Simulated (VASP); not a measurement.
Computed with PBE GGA, VASP's PBE PAW potentials (set 64) (plane waves; VASP).

The input files of a VASP run:

KPOINTS:
```
k-points along high-symmetry lines
10
Line-mode
Reciprocal
  0.000000   0.000000   0.000000 ! GAMMA
  0.500000   0.000000   0.000000 ! M

  0.500000   0.000000   0.000000 ! M
  0.333333   0.333333   0.000000 ! K

  0.333333   0.333333   0.000000 ! K
  0.000000   0.000000   0.000000 ! GAMMA

  0.000000   0.000000   0.000000 ! GAMMA
  0.000000   0.000000   0.500000 ! A

  0.000000   0.000000   0.500000 ! A
  0.500000   0.000000   0.500000 ! L

  0.500000   0.000000   0.500000 ! L
  0.333333   0.333333   0.500000 ! H

  0.333333   0.333333   0.500000 ! H
  0.000000   0.000000   0.500000 ! A

  0.500000   0.000000   0.500000 ! L
  0.500000   0.000000   0.000000 ! M

  0.333333   0.333333   0.500000 ! H
  0.333333   0.333333   0.000000 ! K
```

**INCAR**
```
SYSTEM=WB
PREC=Accurate; ENCUT=520; LREAL=.FALSE.
LASPH=.TRUE.; ICHARG=11
EDIFF=1E-7; NELM=100; ALGO=Normal
LMAXMIX=6
ISMEAR=0; SIGMA=0.05
GGA=PE
LWAVE=.FALSE.; LCHARG=.FALSE.; LORBIT=11
```

POSCAR:
```
WB
3.7541330
  1.0000001327   0.0000000000   0.0000000000
 -0.5000000664   0.8660255307   0.0000000000
  0.0000000000   0.0000000000   1.1597066332
W B
2 2
Cartesian
 -0.0000005000   0.5773506425   1.0872594445
  0.5000005664   0.2886748882   0.5074061279
 -0.0000005000   0.5773506425   0.5073371762
  0.5000005664   0.2886748882   1.0871904928
```

POTCAR, in this order: W_sv B (PBE.64 set). Program: vasp_std. Read from the step before: CHGCAR.

What VASP printed:

OSZICAR:
```
       N       E                     dE             d eps       ncg     rms          rms(c)
DAV:   1     0.350787231503E+03    0.35079E+03   -0.20784E+04  3812   0.177E+03
DAV:   2    -0.239534843036E+02   -0.37474E+03   -0.36637E+03  4173   0.511E+02
DAV:   3    -0.389610569441E+02   -0.15008E+02   -0.14530E+02  5004   0.932E+01
DAV:   4    -0.392283385157E+02   -0.26728E+00   -0.26544E+00  4263   0.123E+01
DAV:   5    -0.392336100310E+02   -0.52715E-02   -0.52698E-02  4488   0.178E+00
DAV:   6    -0.392337988350E+02   -0.18880E-03   -0.18879E-03  4551   0.315E-01
DAV:   7    -0.392338037210E+02   -0.48860E-05   -0.48860E-05  4514   0.538E-02
DAV:   8    -0.392338039196E+02   -0.19862E-06   -0.19755E-06  4200   0.102E-02
DAV:   9    -0.392338039252E+02   -0.55570E-08   -0.67232E-08  3027   0.199E-03
   1 F= -.39233804E+02 E0= -.39232658E+02  d E =-.229181E-02
```

OUTCAR:
```
 val. band max:        7.7974577876   @ k =   0.4259   0.1481   0.0000

 cond. band min:       7.8807621381   @ k =   0.2222   0.2222   0.0000



 k-point     1 :       0.0000    0.0000    0.0000
  band No.  band energies     occupation
      1     -66.2297      2.00000
      2     -66.1881      2.00000
      3     -30.6533      2.00000
      4     -30.5368      2.00000
      5     -30.5368      2.00000
      6     -30.3657      2.00000
      7     -30.3657      2.00000
      8     -30.2198      2.00000
      9      -3.0260      2.00000
     10      -0.1303      2.00000
     11       4.1880      2.00000
     12       4.1880      2.00000
     13       4.3913      2.00000
     14       4.3913      2.00000
     15       5.7783      2.00000
     16       6.3094      2.00000
     17       6.3094      2.00000
     18       8.1288      0.00000
     19       9.8191      0.00000
     20       9.8192      0.00000
     21      11.0607      0.00000

 k-point     2 :       0.0556    0.0000    0.0000
  band No.  band energies     occupation
      1     -66.2294      2.00000
      2     -66.1884      2.00000
      3     -30.6503      2.00000
      4     -30.5383      2.00000
      5     -30.5377      2.00000
      6     -30.3681      2.00000
      7     -30.3651      2.00000
      8     -30.2226      2.00000
      9      -2.9802      2.00000
     10      -0.1084      2.00000
     11       4.1333      2.00000
     12       4.2359      2.00000
     13       4.3875      2.00000
     14       4.4314      2.00000
     15       5.7390      2.00000
     16       6.2589      2.00000
     17       6.2734      2.00000
     18       8.2028      0.00000
     19       9.8667      0.00000
     20       9.9088      0.00000
     21      11.1095      0.00000

 k-point     3 :       0.1111    0.0000    0.0000
  band No.  band energies     occupation
      1     -66.2284      2.00000
      2     -66.1891      2.00000
      3     -30.6413      2.00000
      4     -30.5425      2.00000
...
```

This cell is a metal: band 18 is empty at Γ but filled at M. The "val. band max" and "cond. band min" that VASP prints are only the sampled levels next to the Fermi level, not the edges of a gap.

The density is held fixed in this step, so its total energy and stress have no physical meaning. Unless said otherwise, spin-orbit coupling is left out, though it shifts the bands of the heavy elements here.

The structure was generated: WB was put into the wurtzite type (P6_3mc), which need not be its known phase. It was relaxed first, which changed the volume by -42 %. The relaxed cell has space group P6_3/mmc.
